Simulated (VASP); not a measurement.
Level of theory: r2SCAN meta-GGA, VASP's PBE PAW potentials (set 64) (plane waves; VASP).

VASP input:

**POSCAR**
```
Na2S
4.5949990
  1.0000000000   0.0000000000   0.0000000000
 -1.0000000000   1.0000000000   0.0000000000
  0.0000000000   0.0000000000   5.9569109808
Na S
8 4
Cartesian
  0.5016310000  -0.0031040000   2.4507684881
  0.0107870000   0.5025170000   2.4482725424
 -0.0022620000   0.4981280000   1.7412169935
  0.4964370000   0.0056970000   1.7442014059
  0.4999150000  -0.0072610000   3.8601795831
 -0.0093460000   0.5029170000   3.8649510688
 -0.0003610000   0.4927550000   3.1546966587
  0.4993700000   0.0020220000   3.1476555899
 -0.0011150000   0.0028740000   2.8031436002
  0.4967890000   0.5020650000   2.0913820917
  0.0042850000   0.0007510000   4.2202093258
  0.5038690000   0.5006390000   3.5076555481
```

KPOINTS:
```
kpoints
0
gamma
  5 4 1
0 0 0
```

INCAR:
```
# general
SYSTEM =Na2S
PREC   =Accurate
ENCUT  =300   # plane-wave cut-off (eV)
LREAL  =.FALSE.   # projection in real space or not
LASPH  =.TRUE.

# electronic loop
EDIFF  =1E-6   # SCF stop (eV)
NELM   =100   # most electronic steps
ALGO   =Normal
LMIXTAU=.TRUE.

# smearing
ISMEAR =-1
SIGMA  =0.1

# functional
METAGGA=R2SCAN

# ions
ISIF   =2   # forces and stress, cell fixed

# output
LWAVE  =.FALSE.
LCHARG =.FALSE.
```

POTCAR, in this order: Na_pv S (PBE.64 set). Program: vasp_std.

What VASP printed:

File OUTCAR:
```
 ion  position               nearest neighbor table
   1  0.499  0.997  0.411-
   2  0.513  0.503  0.411-  10 2.77
   3  0.496  0.498  0.292-
   4  0.502  0.006  0.293-  10 2.78
   5  0.493  0.993  0.648-  12 2.78
   6  0.494  0.503  0.649-  12 2.77
   7  0.492  0.493  0.530-   9 2.77
   8  0.501  0.002  0.528-   9 2.79   9 2.79
   9  0.002  0.003  0.471-   7 2.77   8 2.79   8 2.79
  10  0.999  0.502  0.351-   2 2.77   4 2.78
  11  0.005  0.001  0.708-
  12  0.005  0.501  0.589-   6 2.77   5 2.78
  LATTYP: Found a simple tetragonal cell.
 ALAT       =     4.5949990000
 C/A-ratio  =     5.9569109808
 Subroutine PRICEL returns:
 Original cell was already a primitive cell.
 Subroutine GETGRP returns: Found  1 space group operations
The static configuration has the point symmetry C_1 .
The dynamic configuration has the point symmetry C_1 .
 Subroutine INISYM returns: Found  1 space group operations
 Subroutine IBZKPT returns following result:
 Found     11 irreducible k-points:

 Following reciprocal coordinates:
            Coordinates               Weight
  0.000000  0.000000  0.000000      1.000000
  0.200000  0.000000  0.000000      2.000000
  0.400000  0.000000  0.000000      2.000000
  0.000000  0.250000  0.000000      2.000000
  0.200000  0.250000  0.000000      2.000000
  0.400000  0.250000  0.000000      2.000000
 -0.400000  0.250000  0.000000      2.000000
 -0.200000  0.250000  0.000000      2.000000
  0.000000  0.500000  0.000000      1.000000
  0.200000  0.500000  0.000000      2.000000
  0.400000  0.500000  0.000000      2.000000
   k-points           NKPTS =     11   k-points in BZ     NKDIM =     11   number of bands    NBANDS=     48
   number of dos      NEDOS =    301   number of ions     NIONS =     12
...
```

OSZICAR:
```
...
DAV:  12    -0.753710392336E+02    0.23594E+00   -0.37775E-02  1160   0.750E-01    0.483E-01
DAV:  13    -0.744152167072E+02    0.95582E+00   -0.60420E-02  1184   0.167E+00    0.217E-01
DAV:  14    -0.742093775011E+02    0.20584E+00   -0.13564E-02  1232   0.756E-01    0.291E-01
DAV:  15    -0.736569516200E+02    0.55243E+00   -0.51263E-02  1192   0.161E+00    0.116E-01
DAV:  16    -0.735923055510E+02    0.64646E-01   -0.34072E-03  1376   0.418E-01    0.103E-01
DAV:  17    -0.734328002006E+02    0.15951E+00   -0.13203E-02  1104   0.828E-01    0.752E-02
DAV:  18    -0.731512143940E+02    0.28159E+00   -0.45801E-02  1072   0.150E+00    0.729E-02
DAV:  19    -0.730670983308E+02    0.84116E-01   -0.62289E-03  1216   0.561E-01    0.639E-02
DAV:  20    -0.730250554709E+02    0.42043E-01   -0.56963E-04  1168   0.162E-01    0.607E-02
DAV:  21    -0.729607795355E+02    0.64276E-01   -0.26520E-03  1136   0.352E-01    0.492E-02
DAV:  22    -0.720805118549E+02    0.88027E+00   -0.13322E-01  1080   0.233E+00    0.818E-02
DAV:  23    -0.720753082212E+02    0.52036E-02   -0.25973E-03  1320   0.319E-01    0.641E-02
DAV:  24    -0.721517714521E+02   -0.76463E-01   -0.78457E-04  1160   0.177E-01    0.602E-02
DAV:  25    -0.721610550920E+02   -0.92836E-02   -0.20505E-04  1224   0.885E-02    0.645E-02
DAV:  26    -0.720805322722E+02    0.80523E-01   -0.80435E-03  1152   0.517E-01    0.141E-01
DAV:  27    -0.720803147807E+02    0.21749E-03   -0.33278E-04  1256   0.117E-01    0.159E-01
DAV:  28    -0.721034500869E+02   -0.23135E-01   -0.10342E-04  1184   0.658E-02    0.156E-01
DAV:  29    -0.721087450825E+02   -0.52950E-02   -0.20813E-05  1264   0.237E-02    0.147E-01
DAV:  30    -0.720642366140E+02    0.44508E-01   -0.51551E-04  1088   0.130E-01    0.109E-01
DAV:  31    -0.720778966924E+02   -0.13660E-01   -0.93508E-05  1200   0.410E-02    0.995E-02
DAV:  32    -0.721497382278E+02   -0.71842E-01   -0.61901E-04  1072   0.166E-01    0.106E-01
DAV:  33    -0.720689130290E+02    0.80825E-01   -0.18405E-03  1056   0.257E-01    0.142E-01
DAV:  34    -0.720304414056E+02    0.38472E-01   -0.32534E-04  1424   0.120E-01    0.182E-01
DAV:  35    -0.720316979110E+02   -0.12565E-02   -0.13389E-05  1136   0.228E-02    0.172E-01
DAV:  36    -0.720085157856E+02    0.23182E-01   -0.24278E-04  1120   0.104E-01    0.173E-01
DAV:  37    -0.718573567313E+02    0.15116E+00   -0.65370E-03  1072   0.550E-01    0.258E-01
DAV:  38    -0.717160437653E+02    0.14131E+00   -0.62810E-03  1144   0.551E-01    0.288E-01
DAV:  39    -0.717245583674E+02   -0.85146E-02   -0.18652E-04  1208   0.938E-02    0.293E-01
DAV:  40    -0.717363277030E+02   -0.11769E-01   -0.36474E-05  1200   0.378E-02    0.295E-01
DAV:  41    -0.716059619001E+02    0.13037E+00   -0.66747E-03  1056   0.568E-01    0.245E-01
DAV:  42    -0.714969905701E+02    0.10897E+00   -0.83553E-03  1088   0.647E-01    0.244E-01
DAV:  43    -0.714868201310E+02    0.10170E-01   -0.29808E-04  1288   0.128E-01    0.245E-01
DAV:  44    -0.714865855371E+02    0.23459E-03   -0.82502E-06  1024   0.138E-02    0.247E-01
DAV:  45    -0.715000430287E+02   -0.13457E-01   -0.22767E-04  1096   0.993E-02    0.239E-01
DAV:  46    -0.714981132864E+02    0.19297E-02   -0.12251E-04  1216   0.682E-02    0.253E-01
DAV:  47    -0.714594311504E+02    0.38682E-01   -0.21730E-03  1072   0.314E-01    0.226E-01
DAV:  48    -0.714139898311E+02    0.45441E-01   -0.70078E-03  1072   0.555E-01    0.200E-01
DAV:  49    -0.714109024166E+02    0.30874E-02   -0.16224E-04  1480   0.855E-02    0.199E-01
DAV:  50    -0.714037268486E+02    0.71756E-02   -0.36032E-04  1144   0.127E-01    0.212E-01
DAV:  51    -0.713713616480E+02    0.32365E-01   -0.56504E-03  1088   0.495E-01    0.201E-01
DAV:  52    -0.713325784435E+02    0.38783E-01   -0.46901E-03  1072   0.444E-01    0.210E-01
DAV:  53    -0.713367365485E+02   -0.41581E-02   -0.14794E-04  1232   0.755E-02    0.214E-01
DAV:  54    -0.713342040807E+02    0.25325E-02   -0.17424E-05  1168   0.246E-02    0.210E-01
DAV:  55    -0.712456316314E+02    0.88572E-01   -0.51870E-02  1056   0.142E+00    0.230E-01
DAV:  56    -0.712356959617E+02    0.99357E-02   -0.83779E-03  1088   0.553E-01    0.253E-01
DAV:  57    -0.712372168832E+02   -0.15209E-02   -0.39534E-04  1200   0.113E-01    0.259E-01
DAV:  58    -0.712368357530E+02    0.38113E-03   -0.29824E-05  1224   0.271E-02    0.260E-01
DAV:  59    -0.712394982192E+02   -0.26625E-02   -0.15871E-03  1088   0.246E-01    0.259E-01
DAV:  60    -0.712391643851E+02    0.33383E-03   -0.10722E-05  1264   0.193E-02    0.256E-01
DAV:  61    -0.712435734566E+02   -0.44091E-02   -0.13811E-04  1104   0.681E-02    0.263E-01
DAV:  62    -0.712420166280E+02    0.15568E-02   -0.49082E-04  1088   0.135E-01    0.266E-01
DAV:  63    -0.712416487141E+02    0.36791E-03   -0.20724E-05  1120   0.263E-02    0.269E-01
DAV:  64    -0.712380749176E+02    0.35738E-02   -0.66713E-04  1088   0.158E-01    0.267E-01
DAV:  65    -0.712376607153E+02    0.41420E-03   -0.23745E-05  1184   0.290E-02    0.271E-01
DAV:  66    -0.712552704715E+02   -0.17610E-01   -0.20837E-02  1072   0.842E-01    0.267E-01
DAV:  67    -0.712551716049E+02    0.98867E-04   -0.14436E-04  1232   0.736E-02    0.270E-01
DAV:  68    -0.712552094108E+02   -0.37806E-04   -0.44055E-06   904   0.123E-02    0.271E-01
DAV:  69    -0.712685719563E+02   -0.13363E-01   -0.17971E-03  1072   0.230E-01    0.277E-01
DAV:  70    -0.712685196367E+02    0.52320E-04   -0.36889E-05  1216   0.324E-02    0.278E-01
DAV:  71    -0.713668126060E+02   -0.98293E-01   -0.11726E-01  1056   0.197E+00    0.290E-01
DAV:  72    -0.713454592016E+02    0.21353E-01   -0.48563E-03  1104   0.439E-01    0.300E-01
DAV:  73    -0.713313527638E+02    0.14106E-01   -0.11174E-03  1144   0.213E-01    0.326E-01
DAV:  74    -0.713209512063E+02    0.10402E-01   -0.64004E-04  1104   0.151E-01    0.347E-01
DAV:  75    -0.713278294186E+02   -0.68782E-02   -0.49279E-04  1088   0.140E-01    0.340E-01
DAV:  76    -0.712941802871E+02    0.33649E-01   -0.72809E-03  1056   0.528E-01    0.383E-01
DAV:  77    -0.712808035342E+02    0.13377E-01   -0.16733E-03  1072   0.259E-01    0.392E-01
DAV:  78    -0.712781720433E+02    0.26315E-02   -0.30815E-04  1200   0.109E-01    0.404E-01
DAV:  79    -0.712774266173E+02    0.74543E-03   -0.15766E-05  1104   0.233E-02    0.409E-01
DAV:  80    -0.712667946017E+02    0.10632E-01   -0.31888E-03  1056   0.362E-01    0.410E-01
DAV:  81    -0.713322316095E+02   -0.65437E-01   -0.43474E-02  1056   0.129E+00    0.391E-01
DAV:  82    -0.713210364693E+02    0.11195E-01   -0.92036E-04  1104   0.185E-01    0.384E-01
DAV:  83    -0.713281096847E+02   -0.70732E-02   -0.10613E-04  1208   0.687E-02    0.393E-01
DAV:  84    -0.713245623029E+02    0.35474E-02   -0.30652E-04  1072   0.113E-01    0.399E-01
DAV:  85    -0.713330185091E+02   -0.84562E-02   -0.11291E-03  1056   0.212E-01    0.395E-01
DAV:  86    -0.713861698998E+02   -0.53151E-01   -0.82795E-03  1072   0.589E-01    0.357E-01
DAV:  87    -0.713592813073E+02    0.26889E-01   -0.36624E-03  1056   0.373E-01    0.365E-01
DAV:  88    -0.713213195347E+02    0.37962E-01   -0.67329E-03  1072   0.504E-01    0.397E-01
DAV:  89    -0.712490318654E+02    0.72288E-01   -0.10800E-02  1056   0.565E-01    0.428E-01
DAV:  90    -0.712434234490E+02    0.56084E-02   -0.21700E-04  1520   0.667E-02    0.445E-01
DAV:  91    -0.712567984019E+02   -0.13375E-01   -0.99064E-04  1080   0.179E-01    0.432E-01
DAV:  92    -0.712396859807E+02    0.17112E-01   -0.86076E-04  1056   0.160E-01    0.431E-01
DAV:  93    -0.712356380612E+02    0.40479E-02   -0.10205E-04  1104   0.637E-02    0.432E-01
DAV:  94    -0.712363320859E+02   -0.69402E-03   -0.83350E-05  1152   0.517E-02    0.433E-01
DAV:  95    -0.712459198614E+02   -0.95878E-02   -0.42272E-04  1056   0.107E-01    0.429E-01
DAV:  96    -0.713623662497E+02   -0.11645E+00   -0.54769E-02  1056   0.141E+00    0.328E-01
DAV:  97    -0.713680323966E+02   -0.56661E-02   -0.10498E-03  1240   0.166E-01    0.284E-01
DAV:  98    -0.713672575690E+02    0.77483E-03   -0.27238E-05  1192   0.283E-02    0.281E-01
DAV:  99    -0.713671395672E+02    0.11800E-03   -0.14040E-06   896   0.544E-03    0.281E-01
DAV: 100    -0.713701828494E+02   -0.30433E-02   -0.31702E-05  1168   0.301E-02
   1 F= -.71370183E+02 E0= -.71263671E+02  d E =-.213023E+00
```

### OUTCAR
```
------------------------ aborting loop EDIFF was not reached (unconverged)  ----------------------------
  FORCE on cell =-STRESS in cart. coord.  units (eV):
  Direction    XX          YY          ZZ          XY          YZ          ZX
  --------------------------------------------------------------------------------------
  Total        3.8233767      3.7682142      1.9355284     -0.0574275      0.2277467     -0.0907591
  in kB       10.5993761     10.4464513      5.3657788     -0.1592037      0.6313720     -0.2516073
  external PRESSURE =       8.8038687 kB  Pullay stress =       0.0000000 kB
  volume of cell :      577.93
      direct lattice vectors                 reciprocal lattice vectors
     4.594999000  0.000000000  0.000000000     0.217627904  0.217627904  0.000000000
    -4.594999000  4.594999000  0.000000000     0.000000000  0.217627904  0.000000000
     0.000000000  0.000000000 27.372000000     0.000000000  0.000000000  0.036533684
 POSITION                                       TOTAL-FORCE (eV/Angst)
 -----------------------------------------------------------------------------------
     -2.29001      4.58074     11.26128         0.029447      0.078187      0.251133
      0.04957      2.30907     11.24981        -0.139989     -0.032654      0.228777
     -0.01039      2.28890      8.00089        -0.030187      0.037405     -0.021283
      2.28113      0.02618      8.01460         0.005985     -0.036837      0.027758
     -2.29789      4.56163     17.73752        -0.009163      0.089078      0.440097
     -0.04294      2.31090     17.75945         0.122172     -0.046024      0.471427
     -0.00166      2.26421     14.49583         0.028445      0.095938      0.257970
      2.29460      0.00929     14.46347         0.005850     -0.057759      0.326245
     -0.00512      0.01321     12.88044         0.046407     -0.077409     -0.555259
      2.28274      2.30699      9.60990         0.093009     -0.007349     -0.332891
      0.01969      0.00345     19.39186        -0.038188      0.005106     -0.550144
     -2.27972      2.30044     16.11767        -0.113790     -0.047681     -0.543830
 -----------------------------------------------------------------------------------
    total drift:                               -0.016689      0.016211      0.082746
  FREE ENERGIE OF THE ION-ELECTRON SYSTEM (eV)
  ---------------------------------------------------
  free  energy   TOTEN  =       -71.3701828494 eV

  energy  without entropy=      -71.1571601315  energy(sigma->0) =      -71.26367149
```
(Selected blocks of OUTCAR.)

### stdout
```
...
DAV:  81    -0.713322316095E+02   -0.65437E-01   -0.43474E-02  1056   0.129E+00    0.391E-01
DAV:  82    -0.713210364693E+02    0.11195E-01   -0.92036E-04  1104   0.185E-01    0.384E-01
DAV:  83    -0.713281096847E+02   -0.70732E-02   -0.10613E-04  1208   0.687E-02    0.393E-01
DAV:  84    -0.713245623029E+02    0.35474E-02   -0.30652E-04  1072   0.113E-01    0.399E-01
DAV:  85    -0.713330185091E+02   -0.84562E-02   -0.11291E-03  1056   0.212E-01    0.395E-01
DAV:  86    -0.713861698998E+02   -0.53151E-01   -0.82795E-03  1072   0.589E-01    0.357E-01
DAV:  87    -0.713592813073E+02    0.26889E-01   -0.36624E-03  1056   0.373E-01    0.365E-01
DAV:  88    -0.713213195347E+02    0.37962E-01   -0.67329E-03  1072   0.504E-01    0.397E-01
DAV:  89    -0.712490318654E+02    0.72288E-01   -0.10800E-02  1056   0.565E-01    0.428E-01
DAV:  90    -0.712434234490E+02    0.56084E-02   -0.21700E-04  1520   0.667E-02    0.445E-01
DAV:  91    -0.712567984019E+02   -0.13375E-01   -0.99064E-04  1080   0.179E-01    0.432E-01
DAV:  92    -0.712396859807E+02    0.17112E-01   -0.86076E-04  1056   0.160E-01    0.431E-01
DAV:  93    -0.712356380612E+02    0.40479E-02   -0.10205E-04  1104   0.637E-02    0.432E-01
DAV:  94    -0.712363320859E+02   -0.69402E-03   -0.83350E-05  1152   0.517E-02    0.433E-01
DAV:  95    -0.712459198614E+02   -0.95878E-02   -0.42272E-04  1056   0.107E-01    0.429E-01
DAV:  96    -0.713623662497E+02   -0.11645E+00   -0.54769E-02  1056   0.141E+00    0.328E-01
DAV:  97    -0.713680323966E+02   -0.56661E-02   -0.10498E-03  1240   0.166E-01    0.284E-01
DAV:  98    -0.713672575690E+02    0.77483E-03   -0.27238E-05  1192   0.283E-02    0.281E-01
DAV:  99    -0.713671395672E+02    0.11800E-03   -0.14040E-06   896   0.544E-03    0.281E-01
DAV: 100    -0.713701828494E+02   -0.30433E-02   -0.31702E-05  1168   0.301E-02

 -----------------------------------------------------------------------------
|                                                                             |
|           W    W    AA    RRRRR   N    N  II  N    N   GGGG   !!!           |
|           W    W   A  A   R    R  NN   N  II  NN   N  G    G  !!!           |
|           W    W  A    A  R    R  N N  N  II  N N  N  G       !!!           |
|           W WW W  AAAAAA  RRRRR   N  N N  II  N  N N  G  GGG   !            |
|           WW  WW  A    A  R   R   N   NN  II  N   NN  G    G                |
|           W    W  A    A  R    R  N    N  II  N    N   GGGG   !!!           |
|                                                                             |
|     The electronic self-consistency was not achieved in the given           |
|     number of steps (NELM). The forces and other quantities evaluated       |
|     might not be reliable so examine the results carefully. If you find     |
|     spurious results, we suggest increasing NELM, if you were close to      |
|     convergence or switching to a different ALGO or adjusting the           |
|     density mixing parameters otherwise.                                    |
|                                                                             |
 -----------------------------------------------------------------------------

   1 F= -.71370183E+02 E0= -.71263671E+02  d E =-.213023E+00
```

Convergence was not reached.

At this cut-off the stress carries a Pulay error, which pulls relaxed volumes low. The cell holds a wide vacuum, so values per volume refer to the whole cell.

The cell is a (001) slab of antifluorite Na2S with vacuum, its atoms slightly displaced from their ideal sites. One face ends in Na and the other in S, so the slab is polar, and no dipole correction was set. The energy, forces and stress come from the unconverged last step and aren't results for Na2S.
